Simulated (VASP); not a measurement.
# Si5Br in VASP: work function with PBEsol

Aim: the work function of Si5Br with PBEsol.

Program: VASP 6.6.1. These are calculated values, not measurements. Logs are shortened: lines on timing, memory, paths and dates and some standing lists are left out, and cuts for length are marked.

### 1 Starting point

The cell holds a slab with vacuum, 12 atoms: a = 3.844 Å, b = 3.844 Å, c = 31.838 Å, α = 90.00°, β = 90.00°, γ = 120.00°.

The cell was built by a generator and needn't be a form met in nature.

### 2 Work function, PBEsol

Contents of INCAR:

```
SYSTEM = Si5Br
  PREC = Accurate
  ENCUT = 520
  EDIFF = 1E-7
  ISMEAR = 0
  SIGMA = 0.03
  LREAL = .False.
  LASPH = .True.
  NELM = 80
  ALGO = Normal
  ISIF = 2
  LWAVE = .False.
  LCHARG = .True.
  LDIPOL = .True.
  IDIPOL = 3
  DIPOL = 0.5 0.5 0.500
  GGA = PS
  LVHAR = .True.
  LVACPOTAV = .True.
  KPAR = 4
```

Contents of KPOINTS:

```
regular mesh
0
Gamma
  8 8 1
  0 0 0
```

Contents of POSCAR:

```
Si5Br                                   
1.0
    3.8436203400      0.0000000000      0.0000000000
   -1.9218101200      3.3286729000      0.0000000000
    0.0000000000      0.0000000000     31.8377489500
  Si              Br            
    10     2
Direct
     0.0000000000000000    0.0000000000000000    0.2910772630930644
     0.6666669999999968    0.3333330000000032    0.3151337742779177
     0.6666669999999968    0.3333330000000032    0.3891327467618956
     0.3333330000000032    0.6666669999999968    0.4137767556214007
     0.3333330000000032    0.6666669999999968    0.4876956002023507
     1.0000000000000000    1.0000000000000000    0.5123075397976533
     0.0000000000000000    0.0000000000000000    0.5862232443785993
     0.6666669999999968    0.3333330000000032    0.6108672532381043
     0.6666669999999968    0.3333330000000032    0.6848662257220824
     0.3333330000000032    0.6666669999999968    0.7089227369069357
     0.3333330000000032    0.6666669999999968    0.7789138908040052
     1.0000000000000000    0.0000000000000000    0.2210861091959947
```

Potentials or basis: VASP PAW PBE potentials, release 64 (Si, Br).

Launch:

```
> cat potpaw_PBE.64/Si/POTCAR potpaw_PBE.64/Br/POTCAR > POTCAR
> mpirun -np 4 vasp_std > vasp.out
```

OUTCAR:

```text
SYSTEM = Si5Br
   PREC = Accurate
   ENCUT = 520
   EDIFF = 1E-7
   ISMEAR = 0
   LREAL = .False.
   LASPH = .True.
   NELM = 80
   ISIF = 2
   GGA = PS

 ion  position               nearest neighbor table
   1  0.000  0.000  0.291-  12 2.23   2 2.35   2 2.35   2 2.35
   2  0.667  0.333  0.315-   1 2.35   1 2.35   1 2.35   3 2.36
   3  0.667  0.333  0.389-   4 2.35   4 2.35   4 2.35   2 2.36
   4  0.333  0.667  0.414-   5 2.35   3 2.35   3 2.35   3 2.35
   5  0.333  0.667  0.488-   6 2.35   6 2.35   6 2.35   4 2.35
   6  0.000  0.000  0.512-   7 2.35   5 2.35   5 2.35   5 2.35
   7  0.000  0.000  0.586-   6 2.35   8 2.35   8 2.35   8 2.35
   8  0.667  0.333  0.611-   7 2.35   7 2.35   7 2.35   9 2.36
   9  0.667  0.333  0.685-  10 2.35  10 2.35  10 2.35   8 2.36
  10  0.333  0.667  0.709-  11 2.23   9 2.35   9 2.35   9 2.35
  11  0.333  0.667  0.779-  10 2.23
  12  0.000  0.000  0.221-   1 2.23

  LATTYP: Found a hexagonal cell.
 ALAT       =     3.8436203400
 C/A-ratio  =     8.2832710137

  Lattice vectors:

 A1 = (   3.8436203400,   0.0000000000,   0.0000000000)
 A2 = (  -1.9218101200,   3.3286729000,   0.0000000000)
 A3 = (   0.0000000000,   0.0000000000,  31.8377489500)

Analysis of symmetry for initial positions (statically):
=====================================================================
 Subroutine PRICEL returns:
 Original cell was already a primitive cell.

 Routine SETGRP: Setting up the symmetry group for a
 hexagonal supercell.

 Subroutine GETGRP returns: Found 12 space group operations
 (whereof  6 operations were pure point group operations)
 out of a pool of 24 trial point group operations.

The static configuration has the point symmetry C_3v.
 The point group associated with its full space group is D_3d.

Analysis of symmetry for dynamics (positions and initial velocities):
=====================================================================
 Subroutine PRICEL returns:
 Original cell was already a primitive cell.

 Routine SETGRP: Setting up the symmetry group for a
 hexagonal supercell.

 Subroutine GETGRP returns: Found 12 space group operations
 (whereof  6 operations were pure point group operations)
 out of a pool of 24 trial point group operations.

The dynamic configuration has the point symmetry C_3v.
 The point group associated with its full space group is D_3d.

 Subroutine INISYM returns: Found 12 space group operations
 (whereof  6 operations are pure point group operations),
 and found     1 'primitive' translations

----------------------------------------------------------------------------------------

                                     Primitive cell

  volume of cell :     407.3371

  direct lattice vectors                    reciprocal lattice vectors
     3.843620340  0.000000000  0.000000000     0.260171378  0.150210009  0.000000000
    -1.921810120  3.328672900  0.000000000     0.000000000  0.300420026  0.000000000
     0.000000000  0.000000000 31.837748950     0.000000000  0.000000000  0.031409256

  length of vectors
     3.843620340  3.843620352 31.837748950     0.300420027  0.300420026  0.031409256

  position of ions in fractional coordinates (direct lattice)
     0.000000000  0.000000000  0.291077263
     0.666667000  0.333333000  0.315133774
     0.666667000  0.333333000  0.389132747
     0.333333000  0.666667000  0.413776756
     0.333333000  0.666667000  0.487695600
     0.000000000  0.000000000  0.512307540
     0.000000000  0.000000000  0.586223244
     0.666667000  0.333333000  0.610867253
     0.666667000  0.333333000  0.684866226
     0.333333000  0.666667000  0.708922737
     0.333333000  0.666667000  0.778913891
     0.000000000  0.000000000  0.221086109

  ion indices of the primitive-cell ions
   primitive index   ion index
                 1           1
                 2           2
                 3           3
                 4           4
                 5           5
                 6           6
                 7           7
                 8           8
                 9           9
                10          10
                11          11
                12          12

----------------------------------------------------------------------------------------

 KPOINTS: regular mesh

Automatic generation of k-mesh.
 Grid dimensions read from file:
 generate k-points for:    8    8    1

 Generating k-lattice:

  Cartesian coordinates                     Fractional coordinates (reciprocal lattice)
     0.032521422  0.018776251  0.000000000     0.125000000  0.000000000  0.000000000
     0.000000000  0.037552503  0.000000000     0.000000000  0.125000000  0.000000000
     0.000000000  0.000000000  0.031409256     0.000000000  0.000000000  1.000000000

  Length of vectors
     0.037552503  0.037552503  0.031409256

  Shift w.r.t. Gamma in fractional coordinates (k-lattice)
     0.000000000  0.000000000  0.000000000

 Subroutine IBZKPT returns following result:
 ===========================================

 Found     10 irreducible k-points:

 Following reciprocal coordinates:
            Coordinates               Weight
  0.000000  0.000000  0.000000      1.000000
  0.125000 -0.000000  0.000000      6.000000
  0.250000 -0.000000  0.000000      6.000000
  0.375000 -0.000000  0.000000      6.000000
  0.500000 -0.000000  0.000000      3.000000
  0.125000  0.125000  0.000000      6.000000
  0.250000  0.125000  0.000000     12.000000
  0.375000  0.125000  0.000000     12.000000
  0.250000  0.250000  0.000000      6.000000
  0.375000  0.250000  0.000000      6.000000
   k-points           NKPTS =     10   k-points in BZ     NKDIM =     10   number of bands    NBANDS=     34
   number of dos      NEDOS =    301   number of ions     NIONS =     12
   total plane-waves  NPLWV = 216000
   dimension x,y,z NGX =    30 NGY =   30 NGZ =  240
   dimension x,y,z NGXF=    60 NGYF=   60 NGZF=  480
   ions per type =              10   2
   NGX,Y,Z   is equivalent  to a cutoff of  12.98, 12.98, 12.53 a.u.
   NGXF,Y,Z  is equivalent  to a cutoff of  25.95, 25.95, 25.06 a.u.
 SYSTEM =  Si5Br
   PREC   = accura    normal or accurate (medium, high low for compatibility)
   ISTART =      0    job   : 0-new  1-cont  2-samecut
   ICHARG =      2    charge: 1-file 2-atom 10-const
   ISPIN  =      1    spin polarized calculation?
   LNONCOLLINEAR =      F non collinear calculations
   LSORBIT =      F    spin-orbit coupling
   LASPH  =      T    aspherical Exc in radial PAW
   ENCUT  =  520.0 eV  38.22 Ry    6.18 a.u.   7.15  7.15 59.20*2*pi/ulx,y,z
   NELM   =     80;   NELMIN=  2; NELMDL= -5     # of ELM steps
   EDIFF  = 0.1E-06   stopping-criterion for ELM
   LREAL  =      F    real-space projection
   EDIFFG = 0.1E-05   stopping-criterion for IOM
   NSW    =      0    number of steps for IOM
   IBRION =     -1    ionic relax: 0-MD 1-quasi-New 2-CG
   NFREE  =      0    steps in history (QN), initial steepest desc. (CG)
   ISIF   =      2    stress and relaxation
   ISYM   =      2    0-nonsym 1-usesym 2-fastsym
   POTIM  = 0.5000    time-step for ionic-motion
   TEBEG  =    0.0;   TEEND  =   0.0 temperature during run
   PSTRESS=    0.0 pullay stress
   NELECT =      54.0000    total number of electrons
   NUPDOWN=      -1.0000    fix difference up-down
   EMIN   =  10.00;   EMAX   =-10.00  energy-range for DOS
   EFERMI =   0.00;   METHOD = LEGACY
   ISMEAR =     0;   SIGMA  =   0.03  broadening in eV -4-tet -1-fermi 0-gaus
   EFERMI_NEDOS =   21; number of points for ismear=-14 and -15
   IALGO  =     38    algorithm
   IMIX   =      4    mixing-type and parameters
     AMIX     =   0.40;   BMIX     =  1.00
     AMIX_MAG =   1.60;   BMIX_MAG =  1.00
  volume/ion in A,a.u.               =      33.94       229.07
  Fermi-wavevector in a.u.,A,eV,Ry     =   0.834747  1.577443  9.480570  0.696802
  Thomas-Fermi vector in A             =   1.948190
   LORBIT       =      0    0 simple, 1 ext, 2 COOP (PROOUT), +10 PAW based schemes
   GGA     = PS    functional components
   LHFCALC =     F    Hartree Fock is set to
   AEXX    =    0.0000 exact exchange contribution
   IVDW    =     0    specifies the selected vdW correction
   LEPSILON=     F    determine dielectric tensor
   LRPA    =     F    only Hartree local field effects (RPA)
 non-spin polarized calculation
 Gauss-broadening in eV      SIGMA  =   0.03
  energy-cutoff  :      520.00
  volume of cell :      407.34
 maximum number of plane-waves:     11035
 NGX is ok and might be reduce to    30
   NGX = 15   NGY = 15   NGZ =119

 number of electron      53.9999999 magnetization

 dipolmoment           0.000000      0.000000     -0.000422 electrons x Angstroem

 Free energy of the ion-electron system (eV)
  ---------------------------------------------------
  ext. energy  EPLUGINS =         0.00000000
  ---------------------------------------------------
  free energy    TOTEN  =       -62.81025519 eV

  energy without entropy =      -62.81025519  energy(sigma->0) =      -62.81025519

 E-fermi :   1.2549     XC(G=0):  -6.2488

 val. band max:        1.1074399238   @ k =   0.0000   0.0000   0.0000
 cond. band min:       1.7556897169   @ k =   0.5000  -0.0000   0.0000
 fundamental gap:      0.6482497932
 Fermi energy:         1.2548906115

 k-point     1 :       0.0000    0.0000    0.0000
  band No.  band energies     occupation
      1     -14.2004      2.00000
      2     -14.1945      2.00000
      3     -10.7750      2.00000
      4     -10.4296      2.00000
      5      -9.8966      2.00000
      6      -9.2758      2.00000
[... 26 lines left out ...]
     33       3.8184      0.00000
     34       3.8184      0.00000
[... 302 lines left out ...]
      4      -7.8549      2.00000
      5      -7.6430      2.00000
      6      -7.3608      2.00000
[... 26 lines left out ...]
     33       4.5358      0.00000
     34       4.9729      0.00000

------------------------ aborting loop because EDIFF is reached ----------------------------------------

  FORCE on cell =-STRESS in cart. coord.  units (eV):
  Direction    XX          YY          ZZ          XY          YZ          ZX
  --------------------------------------------------------------------------------------
  -------------------------------------------------------------------------------------
  Total        1.0480478      1.0480478     -0.0010651      0.0000000     -0.0000000     -0.0000000
  in kB        4.1222822      4.1222823     -0.0041892      0.0000001     -0.0000000     -0.0000000
  external PRESSURE =       2.7467918 kB  Pullay stress =       0.0000000 kB

 VOLUME and BASIS-vectors are now :
 -----------------------------------------------------------------------------
  energy-cutoff  :      520.00
  volume of cell :      407.34
      direct lattice vectors                 reciprocal lattice vectors
     3.843620340  0.000000000  0.000000000     0.260171378  0.150210009  0.000000000
    -1.921810120  3.328672900  0.000000000     0.000000000  0.300420026  0.000000000
     0.000000000  0.000000000 31.837748950     0.000000000  0.000000000  0.031409256

 POSITION                                       TOTAL-FORCE (eV/Angst)
 -----------------------------------------------------------------------------------
      0.00000      0.00000      9.26724         0.000000     -0.000000      0.007389
      1.92181      1.10956     10.03315        -0.000000      0.000000      0.000146
      1.92181      1.10956     12.38911        -0.000000     -0.000000      0.002465
     -0.00000      2.21912     13.17372        -0.000000      0.000000      0.006339
     -0.00000      2.21912     15.52713         0.000000      0.000000     -0.003413
      0.00000      0.00000     16.31072        -0.000000     -0.000000      0.003413
      0.00000      0.00000     18.66403         0.000000     -0.000000     -0.006339
      1.92181      1.10956     19.44864         0.000000      0.000000     -0.002465
      1.92181      1.10956     21.80460         0.000000     -0.000000     -0.000146
     -0.00000      2.21912     22.57050        -0.000000      0.000000     -0.007389
     -0.00000      2.21912     24.79886        -0.000000     -0.000000      0.009519
      0.00000      0.00000      7.03888         0.000000     -0.000000     -0.009519
 -----------------------------------------------------------------------------------
    total drift:                                0.001270     -0.000733     -0.020665

  FREE ENERGIE OF THE ION-ELECTRON SYSTEM (eV)
  ---------------------------------------------------
  free  energy   TOTEN  =       -62.8102551863 eV

  energy  without entropy=      -62.8102551863  energy(sigma->0) =      -62.81025519

 vacuum level on the upper side and lower side of the slab         6.385         6.391
```

Wall time 3.8 min (4 MPI ranks of Intel Xeon Platinum 8259CL at 2.50GHz (Skylake/Cascade Lake), shared host); peak memory 0.52 GiB.

Results:

```
Free energy                            : -62.8103 eV
Largest force                          : 0.010 eV/Å
Band gap on the k mesh                 : 0.65 eV, indirect (least direct gap 1.45 eV)
Ionisation potential of the upper face : 5.28 eV
```

Forces on the atoms (eV/Å):
```
Si   0.000  0.000  0.007
Si   0.000  0.000  0.000
Si   0.000  0.000  0.002
Si   0.000  0.000  0.006
Si   0.000  0.000 -0.003
Si   0.000  0.000  0.003
Si   0.000  0.000 -0.006
Si   0.000  0.000 -0.002
Si   0.000  0.000  0.000
Si   0.000  0.000 -0.007
Br   0.000  0.000  0.010
Br   0.000  0.000 -0.010
```

Caveat: the PAW data sets were made with another functional, which shifts forces and pressure a little. A hybrid or GW would open this gap; PBEsol tends to underestimate it.
